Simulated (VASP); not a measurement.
```
CELL_PARAMETERS angstrom
      2.08064    -3.60377     0.00000
      2.08064     3.60377     0.00000
      0.00000     0.00000     6.75995
ATOMIC_POSITIONS crystal
  Cd 0.66667 0.33333 0.50002
  Cd 0.33333 0.66667 0.00002
  S  0.66667 0.33333 0.87698
  S  0.33333 0.66667 0.37698
```

Computed with r2SCAN meta-GGA, VASP's PBE PAW potentials (set 64) (plane waves; VASP). Settings: 480 eV cut-off, 12×12×6 Γ-centred mesh, Gaussian smearing of 0.050 eV, potentials Cd S.

Each row applies one change to this cell, which was relaxed at other settings and keeps the small stress of the first row; at a fixed cut-off the stress holds a Pulay part, so it need not integrate to ΔE exactly. Stress is in GPa, positive when the cell is compressed; gaps are those on the k-mesh, and 0.00 means metallic.

```json
[
 {"change": "none", "ΔE (meV/atom)": "0.0", "σxx": "0.40", "σyy": "0.40", "σzz": "0.43", "largest shear component, with its sign (GPa)": "0.00", "gap (eV)": "1.63"},
 {"change": "uniaxial strain of +0.5 % along z with the ions relaxed", "ΔE (meV/atom)": "-0.2", "σxx": "0.18", "σyy": "0.18", "σzz": "-0.05", "largest shear component, with its sign (GPa)": "0.00", "gap (eV)": "1.61"},
 {"change": "uniaxial strain of -0.5 % along z with the ions relaxed", "ΔE (meV/atom)": "0.6", "σxx": "0.65", "σyy": "0.65", "σzz": "0.88", "largest shear component, with its sign (GPa)": "0.00", "gap (eV)": "1.66"},
 {"change": "uniaxial strain of +1.0 % along z with the ions relaxed", "ΔE (meV/atom)": "0.0", "σxx": "-0.04", "σyy": "-0.04", "σzz": "-0.51", "largest shear component, with its sign (GPa)": "0.00", "gap (eV)": "1.59"},
 {"change": "uniaxial strain of -1.0 % along z with the ions relaxed", "ΔE (meV/atom)": "1.5", "σxx": "0.88", "σyy": "0.88", "σzz": "1.39", "largest shear component, with its sign (GPa)": "0.00", "gap (eV)": "1.68"},
 {"change": "uniaxial strain of +1.5 % along z with the ions relaxed", "ΔE (meV/atom)": "0.5", "σxx": "-0.26", "σyy": "-0.26", "σzz": "-0.97", "largest shear component, with its sign (GPa)": "0.00", "gap (eV)": "1.57"},
 {"change": "uniaxial strain of -1.5 % along z with the ions relaxed", "ΔE (meV/atom)": "2.8", "σxx": "1.15", "σyy": "1.15", "σzz": "1.86", "largest shear component, with its sign (GPa)": "0.00", "gap (eV)": "1.69"},
 {"change": "uniaxial strain of +2.0 % along z with the ions relaxed", "ΔE (meV/atom)": "1.5", "σxx": "-0.46", "σyy": "-0.46", "σzz": "-1.43", "largest shear component, with its sign (GPa)": "0.00", "gap (eV)": "1.54"},
 {"change": "uniaxial strain of -2.0 % along z with the ions relaxed", "ΔE (meV/atom)": "4.5", "σxx": "1.41", "σyy": "1.41", "σzz": "2.33", "largest shear component, with its sign (GPa)": "0.00", "gap (eV)": "1.70"},
 {"change": "uniaxial strain of +2.5 % along z with the ions relaxed", "ΔE (meV/atom)": "2.7", "σxx": "-0.65", "σyy": "-0.65", "σzz": "-1.90", "largest shear component, with its sign (GPa)": "0.00", "gap (eV)": "1.52"},
 {"change": "uniaxial strain of -2.5 % along z with the ions relaxed", "ΔE (meV/atom)": "6.6", "σxx": "1.69", "σyy": "1.69", "σzz": "2.79", "largest shear component, with its sign (GPa)": "0.00", "gap (eV)": "1.71"}
]
```

Failed runs are left out, and for metals the shear rows, which the mesh's noise covers.

The compound is CdS in the wurtzite structure.
